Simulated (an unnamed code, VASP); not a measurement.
# SnO in two plane-wave programs, part 2 of 2

One calculation is typed for both programs; each brings its own data sets. How far apart do they land? The cell is generated by rule, not measured, and may not be a known phase. The cell is taken from a series of runs on this material, whose earlier steps may have relaxed, scaled, displaced or heated it; both programs get it as it stands.

VASP 6.6.1 and the unnamed code.

So far. Step 5 (VASP: single point, PBEsol, pair 2): The run ends at a pressure of 0.16 GPa, with forces up to 0.39 eV/Å.

The structure was built from a prototype and need not be the compound's stable phase.

## 6. The unnamed code: single point, PBEsol, pair 2

Level of this step: the unnamed code beside VASP: Kohn-Sham DFT, plane waves, PBEsol (unnamed code).

The same cell, functional, mesh and smearing now go to the unnamed code, which takes its cutoff from its data sets.

The cell is taken from a series of runs on this material, whose earlier steps may have relaxed, scaled, displaced or heated it; both programs get it as it stands.

The input, input.yaml:

```yaml
crystal:
  lattice:
    - [-3.0805550157, 0.0, 0.0]
    - [0.0, -3.0805550157, -3.0805550157]
    - [0.0, -3.0805550157, 3.0805550157]
  atoms:
    - { symbol: Sn, position: [0.0, 0.0016664695, -0.0016664695] }
    - { symbol: Sn, position: [0.0, 0.4983335305, 0.5016664695] }
    - { symbol: O, position: [0.5, 0.022723178, 0.522723178] }
    - { symbol: O, position: [0.5, 0.477276822, -0.022723178] }
kpoints:
  mp_grid: { grid: [12, 8, 8] }
hamiltonian:
  xc: pbesol
scf:
  occupations: { method: methfessel_paxton, width: 0.15 }
output:
  forces: true
  stress: true
  eigenvalues: true
```

Launch:

```console
$ dft run input.yaml --threads 4 --pin off --max-ram 7168MiB --backend cpu --events-out ev --progress --plain --runs-dir out
```

Numbers of over 12 decimals in the logs are rounded to 6 here.

The log of the run:

```text
[...]
Crystal: 4 atoms, lattice volume = 58.468 Å³
Basis set: ecut = 420 eV, 1139 PW (Γ), exchange–correlation on 48×60×60 points (8 copies of the dense FFT grid, shifted against one another)
Bands: 24, of which v1, the nominal top of the filled ones, is band 20 counted from 1 (19 counted from 0)
Symmetry: 8 space group operations
[...]
k-points: 147 of 768
[...]
--- Band table (eV; the first three rows and the last of 147) ---
  k-point 0: bands = [... 16 lower, 9.1965, 9.3878, 9.4500, 10.1659, 15.3334, 15.4249, 19.9618, 20.1175]
  k-point 1: bands = [... 16 lower, 9.2492, 9.3023, 9.6592, 10.1548, 15.1017, 15.4363, 18.8623, 19.1631]
  k-point 2: bands = [... 16 lower, 9.3925, 9.5406, 10.1130, 10.3032, 14.5100, 15.5827, 17.8450, 17.8750]
  k-point 146: bands = [... 16 lower, 7.1774, 7.4322, 10.1486, 10.2789, 15.2951, 15.4027, 15.5410, 15.6144]
[key lines of the parts left out:]
SCF converged after 7 iterations
Free energy (F): -13018.511689 eV
Fermi energy:    11.934537 eV
P = ⅓ Tr σ = 0.1728 GPa (1.728 kbar)
```

Run time: 2.4 s. Hardware: 4 threads of Arm Neoverse V2, shared host.

The run ends at a pressure of 0.17 GPa, with forces up to 0.40 eV/Å.

## 7. Differences

Compared:

```csv
quantity,unnamed code,VASP,difference
pressure (GPa),0.17,0.16,+0.02
```

Forces (eV/Å; atoms numbered as in POSCAR):

```csv
atom,"unnamed code x, y, z","VASP x, y, z"
Sn1,"0.000, 0.000, -0.347","0.000, 0.000, -0.329"
Sn2,"0.000, 0.000, 0.347","0.000, 0.000, 0.329"
O3,"0.000, -0.399, 0.000","0.000, -0.386, 0.000"
O4,"0.000, 0.399, 0.000","0.000, 0.386, 0.000"
```

The forces differ by 8.9 meV/Å r.m.s., which is 4.3 % of the r.m.s. force of 0.207 eV/Å (both taken over all components).

## 8. VASP: single point, PBEsol, pair 3

A single point takes one fixed geometry, so differences don't come from the geometry; what else differs is listed under the comparison.

The input, INCAR:

```
SYSTEM = SnO
PREC = Accurate
ENCUT = 600
EDIFF = 1E-06
NELM = 120
ISMEAR = 1
SIGMA = 0.15
LREAL = .FALSE.
ALGO = Normal
GGA = PS
NBANDS = 26
LORBIT = 11
LWAVE = .FALSE.
LCHARG = .FALSE.
ISIF = 2
LASPH = .TRUE.
GGA_COMPAT = .FALSE.
KPAR = 2
```

The input, POSCAR:

```
SnO
1.0
   -3.0805550157      0.0000000000      0.0000000000
    0.0000000000     -3.0805550157     -3.0805550157
    0.0000000000     -3.0805550157      3.0805550157
Sn O
2 2
Direct
    0.0000000000      0.0026187378      0.9973812622
    0.0000000000      0.4973812622      0.5026187378
    0.5000000000      0.0357078512      0.5357078512
    0.5000000000      0.4642921488      0.9642921488
```

The input, KPOINTS:

```
Automatic mesh
0
Gamma
12 8 8
0 0 0
```

The projector-augmented-wave data sets are Sn_d and O (PBE family, release 64).

Launch:

```console
$ mpirun -np 2 vasp_std
```

The log of the run:

```text
[... set-up lines as in an earlier step ...]
 entering main loop
       N       E                     dE             d eps       ncg     rms          rms(c)
DAV:   1     0.430367575310E+03    0.43037E+03   -0.22064E+04  7892   0.269E+03
DAV:   2     0.383342205518E+02   -0.39203E+03   -0.38194E+03  8060   0.595E+02
DAV:   3    -0.217313965084E+02   -0.60066E+02   -0.58342E+02  8846   0.193E+02
DAV:   4    -0.245374058606E+02   -0.28060E+01   -0.27922E+01  8804   0.438E+01
[...]
DAV:  11    -0.214047784572E+02    0.50144E-04   -0.45248E-04 11110   0.175E-01    0.236E-02
DAV:  12    -0.214047811722E+02   -0.27150E-05   -0.41991E-05  7948   0.442E-02    0.127E-02
DAV:  13    -0.214047803630E+02    0.80917E-06   -0.55258E-06  7168   0.166E-02
   1 F= -.21404780E+02 E0= -.21405406E+02  d E =0.187683E-02
```

From OUTCAR (step 8):

```text
  Total       -0.7293109      1.8596361     -0.4524422      0.0000000      0.0000000      0.0000000
  in kB      -19.9851033     50.9590889    -12.3981467      0.0000000      0.0000000      0.0000000
  external PRESSURE =       6.1919463 kB  Pullay stress =       0.0000000 kB

 POSITION                                       TOTAL-FORCE (eV/Angst)
 -----------------------------------------------------------------------------------
      0.00000     -3.08056      3.06442         0.000000      0.000000     -0.477787
      0.00000     -3.08056      0.01613         0.000000      0.000000      0.477787
     -1.54028     -1.76028      1.54028         0.000000     -0.221490      0.000000
     -1.54028     -4.40083      1.54028         0.000000      0.221490      0.000000
 -----------------------------------------------------------------------------------
    total drift:                               -0.000000      0.000000      0.000000

  FREE ENERGIE OF THE ION-ELECTRON SYSTEM (eV)
  ---------------------------------------------------
  free  energy   TOTEN  =       -21.4047803630 eV

  energy  without entropy=      -21.4066571904  energy(sigma->0) =      -21.40540597

[... 2 parts as in an earlier step ...]

[... 1 further part left out ...]
[key lines of the parts left out:]
E-fermi :   8.4308
```

The run ends at a pressure of 0.62 GPa, with forces up to 0.48 eV/Å.

## 9. The unnamed code: single point, PBEsol, pair 3

The same cell, functional, mesh and smearing now go to the unnamed code, which takes its cutoff from its data sets.

The cell is taken from a series of runs on this material, whose earlier steps may have relaxed, scaled, displaced or heated it; both programs get it as it stands.

input.yaml, the sections that differ from step 6:

```yaml
crystal:
  lattice:
    - [-3.0805550157, 0.0, 0.0]
    - [0.0, -3.0805550157, -3.0805550157]
    - [0.0, -3.0805550157, 3.0805550157]
  atoms:
    - { symbol: Sn, position: [0.0, 0.0026187378, -0.0026187378] }
    - { symbol: Sn, position: [0.0, 0.4973812622, 0.5026187378] }
    - { symbol: O, position: [0.5, 0.0357078512, 0.5357078512] }
    - { symbol: O, position: [0.5, 0.4642921488, -0.0357078512] }
# kpoints, hamiltonian, scf, output: as in step 6
```

Launch:

```console
$ dft run input.yaml --threads 4 --pin off --max-ram 7168MiB --backend cpu --events-out ev --progress --plain --runs-dir out
```

The log of the run:

```text
[...]
Crystal: 4 atoms, lattice volume = 58.468 Å³
Basis set: ecut = 420 eV, 1139 PW (Γ), exchange–correlation on 48×60×60 points (8 copies of the dense FFT grid, shifted against one another)
Bands: 24, of which v1, the nominal top of the filled ones, is band 20 counted from 1 (19 counted from 0)
Symmetry: 8 space group operations
[...]
k-points: 147 of 768
[...]
--- Band table (eV; the first three rows and the last of 147) ---
  k-point 0: bands = [... 16 lower, 9.0875, 9.5567, 9.6662, 10.1226, 15.1220, 15.3348, 19.9578, 19.9583]
  k-point 1: bands = [... 16 lower, 9.1382, 9.4870, 9.8717, 10.1119, 14.9700, 15.2994, 18.9346, 19.1917]
  k-point 2: bands = [... 16 lower, 9.2742, 9.5180, 10.0733, 10.5201, 14.4715, 15.4080, 17.9251, 17.9426]
  k-point 146: bands = [... 16 lower, 7.1731, 7.6682, 10.0874, 10.3979, 15.0381, 15.2815, 15.6123, 15.7871]
[key lines of the parts left out:]
SCF converged after 7 iterations
Free energy (F): -13018.571741 eV
Fermi energy:    11.821190 eV
P = ⅓ Tr σ = 0.6342 GPa (6.342 kbar)
```

The job ended after 2.4 s (4 threads of Arm Neoverse V2, shared host).

The run ends at a pressure of 0.63 GPa, with forces up to 0.50 eV/Å.

## 10. Side by side

The two programs side by side:

```csv
quantity,unnamed code,VASP,difference
pressure (GPa),0.63,0.62,+0.02
```

Forces (eV/Å; atoms numbered as in POSCAR):

```csv
atom,"unnamed code x, y, z","VASP x, y, z"
Sn1,"0.000, 0.000, -0.503","0.000, 0.000, -0.478"
Sn2,"0.000, 0.000, 0.503","0.000, 0.000, 0.478"
O3,"0.000, -0.236, 0.000","0.000, -0.221, 0.000"
O4,"0.000, 0.236, 0.000","0.000, 0.221, 0.000"
```

The forces differ by 12 meV/Å r.m.s., which is 5.6 % of the r.m.s. force of 0.215 eV/Å (both taken over all components).

## 11. Results

* r.m.s. force difference (single point, PBEsol, pair 1): 5.8 meV/Å
* r.m.s. force difference (single point, PBEsol, pair 2): 4.3 % of the r.m.s. force
* r.m.s. force difference (single point, PBEsol, pair 3): 5.6 % of the r.m.s. force

The r.m.s. force difference is 5.6 % of the r.m.s. force (single point, PBEsol, pair 3), beyond the 3 % picked in this series as the mark of a large difference. What causes the difference of the single point, PBEsol, pair 3 pair stays open here. 4 further pairs of this series are not shown here. Such differences can come from data sets, numerical settings and the points named under the comparisons, not from the functional's error against experiment.

[Lines on the potential files, build, host, timing and source positions are cut from VASP's logs without a mark.]

[Logs are printed without paths, hosts, clocks, repeated set-up lines and the standing remarks that a program may print on its own settings, such as how far it seeks lower states.]

[Hosts, paths, dates, database ids (printed as entryN), source tags and the programs' standing remarks are cut or masked in the printed files.]

[VASP runs that did not converge can be left out without a line of their own.]
